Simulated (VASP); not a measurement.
Given:

```xyz
3
Lattice="0.0000 2.5959 2.5959 2.5959 0.0000 2.5959 2.5959 2.5959 0.0000" Properties=species:S:1:pos:R:3 pbc="T T T"
Zr     0.1200     0.0500     0.0000
O      1.2979     1.2979     1.2979
O      3.8938     3.8938     3.8938
```

Method: PBE GGA, VASP's PBE PAW potentials (set 64) (plane waves; VASP 6.6.1). Numerical set-up: 520 eV cut-off, 6×6×6 Γ-centred mesh, Gaussian smearing of 0.050 eV, potentials Zr_sv O.

Energy and stress use the plane-wave basis of the starting cell.

Problem. The ions, cell shape and volume are relaxed. Predict the relaxed structure.

Solution. 
```xyz
3
Lattice="-0.0003 2.5590 2.5590 2.5590 -0.0003 2.5590 2.5588 2.5588 0.0000" Properties=species:S:1:pos:R:3 pbc="T T T"
Zr     0.0392     2.5754     2.5590
O      1.3188     1.2958     1.2795
O      3.8776     3.8546     3.8385
```
Space group Fm-3m (225), at a tolerance of 0.03 Å.

Problem. How do energy and volume change from the first to the last step?

Solution. The energy (σ→0) changes by -22.4 meV/atom and the volume by -4.2 %, in 16 ionic steps.

```json
[
 {"step": "1", "E(σ→0) (eV)": "-28.5033", "max force (eV/Å)": "0.400", "pressure (GPa)": "-7.77", "volume (Å³)": "34.99"},
 {"step": "2", "E(σ→0) (eV)": "-28.4994", "max force (eV/Å)": "0.622", "pressure (GPa)": "11.38", "volume (Å³)": "32.20"},
 {"step": "3", "E(σ→0) (eV)": "-28.5420", "max force (eV/Å)": "0.525", "pressure (GPa)": "0.82", "volume (Å³)": "33.58"},
 {"step": "4", "E(σ→0) (eV)": "-28.5576", "max force (eV/Å)": "0.327", "pressure (GPa)": "0.63", "volume (Å³)": "33.51"},
 {"step": "5", "E(σ→0) (eV)": "-28.5669", "max force (eV/Å)": "0.206", "pressure (GPa)": "1.07", "volume (Å³)": "33.37"},
 {"step": "6", "E(σ→0) (eV)": "-28.5685", "max force (eV/Å)": "0.061", "pressure (GPa)": "-1.81", "volume (Å³)": "33.78"},
 {"step": "7", "E(σ→0) (eV)": "-28.5700", "max force (eV/Å)": "0.052", "pressure (GPa)": "-0.66", "volume (Å³)": "33.61"},
 {"step": "8", "E(σ→0) (eV)": "-28.5701", "max force (eV/Å)": "0.050", "pressure (GPa)": "0.78", "volume (Å³)": "33.41"},
 {"step": "9", "E(σ→0) (eV)": "-28.5704", "max force (eV/Å)": "0.022", "pressure (GPa)": "0.08", "volume (Å³)": "33.50"},
 {"step": "10", "E(σ→0) (eV)": "-28.5705", "max force (eV/Å)": "0.015", "pressure (GPa)": "-0.05", "volume (Å³)": "33.52"},
 {"step": "11", "E(σ→0) (eV)": "-28.5705", "max force (eV/Å)": "0.015", "pressure (GPa)": "-0.10", "volume (Å³)": "33.53"},
 {"step": "12", "E(σ→0) (eV)": "-28.5705", "max force (eV/Å)": "0.009", "pressure (GPa)": "0.03", "volume (Å³)": "33.51"},
 {"step": "13", "E(σ→0) (eV)": "-28.5705", "max force (eV/Å)": "0.008", "pressure (GPa)": "0.06", "volume (Å³)": "33.51"},
 {"step": "14", "E(σ→0) (eV)": "-28.5705", "max force (eV/Å)": "0.002", "pressure (GPa)": "-0.03", "volume (Å³)": "33.52"},
 {"step": "15", "E(σ→0) (eV)": "-28.5705", "max force (eV/Å)": "0.001", "pressure (GPa)": "-0.01", "volume (Å³)": "33.52"},
 {"step": "16", "E(σ→0) (eV)": "-28.5705", "max force (eV/Å)": "0.001", "pressure (GPa)": "-0.01", "volume (Å³)": "33.52"}
]
```

The compound is ZrO2 in the fluorite structure, the high-temperature cubic form, which is unstable at 0 K; the monoclinic form is the stable one. In the starting cell atoms are displaced from their ideal sites. This run relaxes it. The three-atom cell can't hold the distortions that lead to the tetragonal and monoclinic forms, which need larger cells, so they aren't found.
